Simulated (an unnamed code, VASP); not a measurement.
# Cross-check of ZrTi27O56 (amorphous TiO2) between VASP and the unnamed code, part 2 of 2

Aim: how closely do two programs agree when they are given the same cell, functional and k mesh? Of the first pair: The structure shown is the start of the unnamed-code relaxation below; VASP solves that cell, so the two are compared at the walk's first step.

VASP 6.6.1 and the unnamed code.

So far: Starting point; the unnamed code: relaxation, revPBE.

### Step 3. VASP: single point, revPBE, start cell, pair 1

Level of this step: revPBE, zero-moment start; plane waves and PAW (Ti_sv, Zr_sv, O) (VASP).

The same cell, functional, mesh and smearing now go to VASP, with its own data sets.

Lines of VASP's logs that name or quote its potential files are left out.

INCAR

```
SYSTEM = ZrTi27O56
PREC = Accurate
ENCUT = 520
EDIFF = 1E-06
NELM = 200
ISMEAR = -1
SIGMA = 0.025
LREAL = Auto
ALGO = Normal
GGA = RE
NBANDS = 400
ISPIN = 2
MAGMOM = -0 0 0 -0 0 -0 -0 -0 0 0 -0 -0 -0 -0 -0 -0 0 0 -0 -0 0 0 0 -0 -0 0 0 0 0 -0 0 0 0 -0 0 0 -0 0 -0 0 0 0 0 -0 0 0 0 -0 -0 0 -0 0 0 0 -0 0 -0 -0 -0 -0 -0 -0 -0 0 0 -0 -0 -0 0 0 -0 0 -0 -0 0 -0 -0 -0 0 -0 -0 0 0 0
LASPH = .TRUE.
LMAXMIX = 4
LORBIT = 11
LWAVE = .FALSE.
LCHARG = .FALSE.
ISIF = 2
GGA_COMPAT = .FALSE.
NCORE = 2
```

POSCAR

```
ZrTi27O56
1.0
   10.4577200000      0.0000000000      0.0000000000
    0.0000000000     10.4577200000      0.0000000000
    0.0000000000      0.0000000000     10.4577200000
Ti Zr O
27 1 56
Direct
    0.1822194513      0.8704574228      0.3571906687
    0.3630332424      0.0945521586      0.1978920836
    0.6664167715      0.9390670242      0.9464300058
    0.8147473828      0.2660235692      0.2188526753
    0.0335254721      0.6856274599      0.7310771373
    0.0941792284      0.5824692189      0.1707159878
    0.0873612986      0.1114678917      0.5328886220
    0.8564773201      0.3941107622      0.7908702853
    0.2635373676      0.3471980508      0.2962691677
    0.1212310140      0.9008368937      0.9609169111
    0.3228332753      0.4500694224      0.9255267879
    0.2665208095      0.5167378740      0.5948428529
    0.0836798078      0.2472336226      0.9972058919
    0.4870660144      0.6652119200      0.3819474991
    0.7803899894      0.6697731437      0.0364515401
    0.6095688161      0.2470041271      0.8733834909
    0.5776020012      0.9937825836      0.4175479933
    0.9688440693      0.4225777703      0.4757155479
    0.5445068332      0.4476692816      0.1158761183
    0.3151547374      0.1203034696      0.8597189445
    0.4060540921      0.7416913056      0.0561212195
    0.8598910661      0.7298627234      0.4738987083
    0.8822190688      0.9346970468      0.2006173430
    0.7867776150      0.0637615082      0.6661681514
    0.6305007210      0.6715517340      0.7170874722
    0.3191613468      0.8267193996      0.6757113405
    0.6688073500      0.4152434756      0.5096808865
    0.3860019201      0.2073014003      0.5356808176
    0.7260760472      0.0362507315      0.5075867397
    0.7314691921      0.7323106757      0.5918785357
    0.9583159618      0.2880455778      0.1222924309
    0.9826233634      0.3008782029      0.8630083804
    0.3716680118      0.0821307130      0.0167627360
    0.6540622621      0.1110853991      0.9743806489
    0.6066714351      0.5372394748      0.3978113776
    0.5256690751      0.0647177396      0.2627915071
    0.0898475002      0.5095374518      0.5815894860
    0.1157709329      0.4546019591      0.2935534705
    0.0662094606      0.9955516116      0.3929824092
    0.7131573613      0.6863159465      0.8758314432
    0.2131917856      0.6910110426      0.7167527912
    0.4611712687      0.1838737316      0.7817860872
    0.9338555632      0.5556851780      0.7950777034
    0.3287810345      0.1849733976      0.3672884721
    0.2881507633      0.9470515562      0.2393638384
    0.1310323856      0.7195354245      0.2773357864
    0.4799134037      0.7658743971      0.7080510857
    0.2739411650      0.9475679211      0.7984053886
    0.4617832568      0.0456122367      0.5327069380
    0.9360166461      0.6115673397      0.0988265129
    0.0171261040      0.8120029987      0.8555975872
    0.8118786887      0.3426463895      0.3751104447
    0.8482537303      0.3974193228      0.6041661089
    0.3047318153      0.3811060155      0.4915029280
    0.8976239563      0.5762059034      0.4122026599
    0.1122902506      0.0840909873      0.9424807702
    0.8136094675      0.0887956457      0.2295720291
    0.2409798694      0.2856263124      0.9066603428
    0.2432078885      0.7857544474      0.0137601695
    0.5529790432      0.2935056590      0.5186790237
    0.3604418554      0.6341344002      0.4981965476
    0.9900437189      0.7681693524      0.5840565630
    0.6589772914      0.5932268219      0.1243292037
    0.4181695436      0.6992920063      0.2241310725
    0.2254697965      0.2355771621      0.1644909215
    0.4791292940      0.3527824421      0.9749639501
    0.5193579480      0.8587053392      0.9867064714
    0.2373270656      0.1548616716      0.6248207066
    0.6215312707      0.5075006789      0.6620946057
    0.9609647227      0.0744712997      0.6470913354
    0.2596359436      0.8719682684      0.5144046695
    0.7307328940      0.2150373121      0.7378090062
    0.4368064932      0.5847354873      0.9868785930
    0.4072015697      0.4249396618      0.2276500040
    0.1879472772      0.5095183271      0.0349024453
    0.8444766163      0.8325715357      0.3320322212
    0.7764216292      0.8564486332      0.0694223980
    0.7266689106      0.9431692568      0.7827231940
    0.6609088788      0.3278152408      0.1580554844
    0.3286662867      0.4715559414      0.7547151769
    0.0312496414      0.9168537693      0.1124814969
    0.5589554893      0.8208672636      0.4107587505
    0.7207880877      0.3918923054      0.9001579694
    0.0506802630      0.2609555429      0.4596317362
```

KPOINTS

```
Automatic mesh
0
Gamma
1 1 1
0 0 0
```

Potentials, in the order of the species: Ti_sv, Zr_sv and O (PBE family, release 64).

On the command line:

```console
$ mpirun -np 8 vasp_gam
```

Numbers of over 12 decimals in the logs are rounded to 6 here.

Log:

```text
[banner, memory and clock lines left out]
running    8 mpi-ranks, on    1 nodes
[...]
|                                                                             |
|               ----> ADVICE to this user running VASP <----                  |
|                                                                             |
|     You enforced a specific xc type in the INCAR file but a different       |
|     [... a line on the potential file left out ...]
|     I HOPE YOU KNOW WHAT YOU ARE DOING!                                     |
|                                                                             |

 LDA part: xc-table for (Slater+PW92), standard interpolation
 POSCAR, INCAR and KPOINTS ok, starting setup
[...]
entering main loop
       N       E                     dE             d eps       ncg     rms          rms(c)
DAV:   1     0.133974679592E+05    0.13397E+05   -0.37133E+05  1600   0.207E+03
DAV:   2     0.246185910339E+04   -0.10936E+05   -0.10503E+05  1600   0.650E+02
DAV:   3    -0.559571576208E+03   -0.30214E+04   -0.28685E+04  1968   0.289E+02
DAV:   4    -0.918648144251E+03   -0.35908E+03   -0.35792E+03  2192   0.109E+02
[...]
DAV:  20    -0.716871772711E+03   -0.14926E-05   -0.95456E-06  2032   0.763E-03    0.549E-03
DAV:  21    -0.716871773782E+03   -0.10715E-05   -0.36467E-06  1456   0.457E-03    0.268E-03
DAV:  22    -0.716871774738E+03   -0.95526E-06   -0.80984E-07  1008   0.267E-03
   1 F= -.71687177E+03 E0= -.71687177E+03  d E =-.445798E-10  mag=     0.0000
```

OUTCAR, selected parts (step 3):

```text
  FREE ENERGIE OF THE ION-ELECTRON SYSTEM (eV)
  ---------------------------------------------------
  free  energy   TOTEN  =      -716.8717747376 eV

  energy  without entropy=     -716.8717747375  energy(sigma->0) =     -716.87177474

 magnetization (x)
# of ion       s       p       d       tot
------------------------------------------
    1       -0.000   0.000  -0.000  -0.000
    2       -0.000   0.000  -0.000   0.000
    3        0.000  -0.000   0.000   0.000
    4        0.000   0.000   0.000   0.000
    5       -0.000  -0.000  -0.000  -0.000
    6       -0.000   0.000  -0.000  -0.000
    7        0.000   0.000   0.000   0.000
    8        0.000  -0.000  -0.000  -0.000
    9        0.000   0.000   0.000   0.000
   10       -0.000   0.000  -0.000  -0.000
   11       -0.000   0.000   0.000   0.000
   12        0.000  -0.000   0.000   0.000
   13       -0.000  -0.000   0.000   0.000
[...]
--------------------------------------------------
tot          0.000  -0.000   0.000   0.000
```

This run allows spin, but its moments start at zero, where symmetry between the spins tends to hold them, although Ti can carry a moment.

### Step 4. Side by side

Known differences besides the potentials themselves: the cutoff is 420 eV in the unnamed code and 520 eV in VASP (PREC = Accurate, projectors in real space); the unnamed code makes its cores anew for this functional, VASP keeps those of its PBE data sets. Total energies have different zeros and are not compared.

Forces on 9 of the 84 atoms, those with the largest forces and the largest differences (eV/Å; atoms numbered as in POSCAR):

```tsv
atom	unnamed code x, y, z	VASP x, y, z
Ti17	-0.021, -0.139, 0.179	0.033, -0.150, 0.151
Ti20	-0.130, -0.078, 0.127	-0.191, -0.079, 0.065
Ti27	0.093, 0.018, -0.006	0.185, 0.030, -0.015
Zr28	1.102, 2.340, 2.793	1.133, 2.429, 2.865
O44	-1.152, -0.439, -3.557	-1.168, -0.472, -3.609
O49	1.982, -3.901, -0.362	1.973, -3.964, -0.314
O54	-0.893, 1.878, -0.524	-0.884, 1.849, -0.545
O60	2.682, 1.415, -0.253	2.631, 1.363, -0.249
O68	-3.413, -1.216, 1.825	-3.438, -1.229, 1.888
```

The forces differ by 28 meV/Å r.m.s., which is 4.9 % of the r.m.s. force of 0.565 eV/Å (both taken over all components). Moments aren't recorded for both runs of this pair, so they may hold unlike magnetic states.

### Step 5. The unnamed code: relaxation, revPBE

This run makes the geometry at which the two programs are then compared.

The structure compared here is the end of the unnamed-code relaxation.

This is the run of step 2 again, met here at its other cell.

### Step 6. VASP: single point, revPBE, relaxed atoms in a fixed cell, pair 2

The same cell, functional, mesh and smearing now go to VASP, with its own data sets.

INCAR is that of step 3.

POSCAR

```
ZrTi27O56
1.0
   10.4577200000      0.0000000000      0.0000000000
    0.0000000000     10.4577200000      0.0000000000
    0.0000000000      0.0000000000     10.4577200000
Ti Zr O
27 1 56
Direct
    0.1826700000      0.8684700000      0.3602200000
    0.3638400000      0.0949000000      0.2046800000
    0.6616900000      0.9434800000      0.9505600000
    0.8134300000      0.2669400000      0.2137500000
    0.0360000000      0.6838700000      0.7257200000
    0.0909300000      0.5812000000      0.1733300000
    0.0814500000      0.1086800000      0.5377700000
    0.8556300000      0.3955100000      0.7832100000
    0.2594800000      0.3402500000      0.2963300000
    0.1211600000      0.8991700000      0.9567400000
    0.3213800000      0.4517100000      0.9268500000
    0.2691600000      0.5209300000      0.5972800000
    0.0802100000      0.2480000000      0.9917900000
    0.4890000000      0.6630900000      0.3796600000
    0.7772200000      0.6717300000      0.0410700000
    0.6071700000      0.2511900000      0.8709200000
    0.5798300000      0.9889000000      0.4164400000
    0.9797300000      0.4228500000      0.4693300000
    0.5398400000      0.4476400000      0.1182400000
    0.3075900000      0.1191700000      0.8635900000
    0.4029100000      0.7424000000      0.0578700000
    0.8603500000      0.7353700000      0.4756500000
    0.8830000000      0.9359900000      0.1985500000
    0.7804800000      0.0599400000      0.6661800000
    0.6376100000      0.6752400000      0.7178000000
    0.3232300000      0.8255200000      0.6773000000
    0.6849800000      0.4207000000      0.5011500000
    0.3975700000      0.2133000000      0.5636500000
    0.7289300000      0.0318200000      0.5044200000
    0.7367000000      0.7485900000      0.5979700000
    0.9546900000      0.2898500000      0.1147600000
    0.9792700000      0.3001400000      0.8571500000
    0.3709500000      0.0885200000      0.0168000000
    0.6491200000      0.1163400000      0.9739000000
    0.6086700000      0.5368900000      0.3906900000
    0.5268800000      0.0590500000      0.2606500000
    0.0917100000      0.5150000000      0.5804200000
    0.1070500000      0.4543500000      0.2998000000
    0.0668000000      0.9927600000      0.3971400000
    0.7154400000      0.6830800000      0.8790500000
    0.2165400000      0.6895600000      0.7182700000
    0.4505000000      0.1916400000      0.7696000000
    0.9329500000      0.5551600000      0.7888100000
    0.3341000000      0.1882800000      0.3652800000
    0.2868000000      0.9475900000      0.2416000000
    0.1283700000      0.7188700000      0.2787300000
    0.4825500000      0.7627500000      0.7101300000
    0.2772300000      0.9434900000      0.8032900000
    0.4661600000      0.0351100000      0.5339500000
    0.9330500000      0.6118300000      0.1014300000
    0.0183200000      0.8095800000      0.8515200000
    0.8207800000      0.3461200000      0.3675300000
    0.8578100000      0.3861600000      0.6000900000
    0.3045200000      0.3815000000      0.4987600000
    0.8852600000      0.5755500000      0.4263800000
    0.1158500000      0.0844600000      0.9356700000
    0.8148000000      0.0903100000      0.2288400000
    0.2365100000      0.2889700000      0.9059100000
    0.2397400000      0.7844600000      0.0156600000
    0.5726000000      0.2967300000      0.5128200000
    0.3661100000      0.6330300000      0.5004100000
    0.9964300000      0.7702700000      0.5803200000
    0.6544100000      0.5934400000      0.1255600000
    0.4135000000      0.6995200000      0.2252800000
    0.2179600000      0.2367400000      0.1636100000
    0.4752200000      0.3534900000      0.9744500000
    0.5159500000      0.8601100000      0.9896100000
    0.2251800000      0.1431700000      0.6324200000
    0.6398900000      0.5133500000      0.6564800000
    0.9534400000      0.0730800000      0.6515500000
    0.2628600000      0.8668700000      0.5157200000
    0.7204700000      0.2108600000      0.7338300000
    0.4339700000      0.5855900000      0.9882200000
    0.4020500000      0.4238600000      0.2275600000
    0.1853500000      0.5094600000      0.0382300000
    0.8487900000      0.8303400000      0.3276900000
    0.7735100000      0.8590300000      0.0705100000
    0.7192800000      0.9423100000      0.7871100000
    0.6567600000      0.3279000000      0.1587500000
    0.3331600000      0.4697400000      0.7550000000
    0.0300000000      0.9207100000      0.1070600000
    0.5662900000      0.8156300000      0.4070100000
    0.7179900000      0.3892500000      0.8955700000
    0.0562100000      0.2602300000      0.4599800000
```

KPOINTS is that of step 3.

On the command line:

```console
$ mpirun -np 8 vasp_gam
```

Log:

```text
[banner, memory and clock lines left out]
running    8 mpi-ranks, on    1 nodes
[...]
[... a notice as in an earlier step ...]

 LDA part: xc-table for (Slater+PW92), standard interpolation
 POSCAR, INCAR and KPOINTS ok, starting setup
[...]
entering main loop
       N       E                     dE             d eps       ncg     rms          rms(c)
DAV:   1     0.134100316431E+05    0.13410E+05   -0.37098E+05  1600   0.207E+03
DAV:   2     0.246132076227E+04   -0.10949E+05   -0.10518E+05  1600   0.651E+02
DAV:   3    -0.563860744354E+03   -0.30252E+04   -0.28700E+04  1984   0.289E+02
DAV:   4    -0.920348540229E+03   -0.35649E+03   -0.35529E+03  2192   0.108E+02
[...]
DAV:  19    -0.718255876517E+03   -0.20262E-04   -0.30892E-05  1848   0.128E-02    0.809E-03
DAV:  20    -0.718255879328E+03   -0.28104E-05   -0.71715E-06  1760   0.686E-03    0.471E-03
DAV:  21    -0.718255880235E+03   -0.90679E-06   -0.27683E-06  1304   0.419E-03
   1 F= -.71825588E+03 E0= -.71825588E+03  d E =-.505090E-13  mag=    -0.0000
```

OUTCAR, selected parts (step 6):

```text
  FREE ENERGIE OF THE ION-ELECTRON SYSTEM (eV)
  ---------------------------------------------------
  free  energy   TOTEN  =      -718.2558802346 eV

  energy  without entropy=     -718.2558802346  energy(sigma->0) =     -718.25588023

 magnetization (x)
# of ion       s       p       d       tot
------------------------------------------
    1        0.000  -0.000   0.000  -0.000
    2       -0.000  -0.000  -0.000  -0.000
    3        0.000  -0.000  -0.000  -0.000
    4       -0.000   0.000   0.000  -0.000
    5       -0.000   0.000   0.000   0.000
    6       -0.000   0.000  -0.000  -0.000
    7        0.000   0.000  -0.000  -0.000
    8       -0.000  -0.000  -0.000  -0.000
    9       -0.000   0.000  -0.000  -0.000
   10        0.000   0.000   0.000   0.000
   11        0.000   0.000  -0.000  -0.000
   12        0.000   0.000   0.000   0.000
   13       -0.000  -0.000  -0.000  -0.000
[...]
--------------------------------------------------
tot         -0.000   0.000  -0.000   0.000
```

The run ends at a pressure of 1.66 GPa, with forces up to 0.091 eV/Å.

### Step 7. Differences

Compared:

```tsv
quantity	unnamed code	VASP	difference
gap on the k mesh (eV)	2.961	2.939	+0.022
```

Forces on 10 of the 84 atoms, those with the largest forces and the largest differences (eV/Å; atoms numbered as in POSCAR):

```tsv
atom	unnamed code x, y, z	VASP x, y, z
Ti2	-0.013, 0.016, -0.007	-0.009, 0.073, -0.054
Ti9	-0.001, -0.013, -0.024	-0.033, 0.051, 0.033
Ti15	0.006, -0.004, 0.000	0.064, 0.037, -0.005
Ti16	0.005, 0.011, -0.014	-0.065, 0.030, -0.018
Ti20	-0.008, 0.002, 0.006	-0.042, 0.014, -0.064
O60	0.034, 0.030, -0.001	-0.027, -0.038, 0.004
O63	-0.013, -0.005, 0.007	-0.065, -0.025, 0.054
O65	0.015, 0.011, 0.023	-0.018, -0.027, -0.048
O68	0.013, 0.000, 0.023	0.049, 0.006, 0.064
O83	0.014, 0.010, 0.002	-0.003, 0.056, 0.062
```

The forces differ by 27 meV/Å r.m.s., which is 102.7 % of the r.m.s. force of 0.027 eV/Å (both taken over all components). A gap on the mesh is an upper bound, since the band edges may lie between its points.

### Step 8. What came out

```json
{
  "r.m.s. force difference (single point, revPBE, start cell, pair 1)": "4.9 % of the r.m.s. force",
  "r.m.s. force difference (single point, revPBE, relaxed atoms in a fixed cell, pair 2)": "27 meV/Å"
}
```

**Reading.** The r.m.s. force difference is 27 meV/Å (single point, revPBE, relaxed atoms in a fixed cell, pair 2), beyond the 12 meV/Å picked in this series as the mark of a large difference. What causes the difference of the single point, revPBE, start cell, pair 1 pair stays open here. What causes the difference of the single point, revPBE, relaxed atoms in a fixed cell, pair 2 pair stays open here. How closely two codes agree says nothing of how well the functional describes the real material.

[Lines on the potential files, build, host, timing and source positions are cut from VASP's logs without a mark.]

[Logs are printed without paths, hosts, clocks, repeated set-up lines and the standing remarks that a program may print on its own settings, such as how far it seeks lower states.]

[Hosts, paths, dates, database ids (printed as entryN), source tags and the programs' standing remarks are cut or masked in the printed files.]

[VASP runs that did not converge can be left out without a line of their own.]
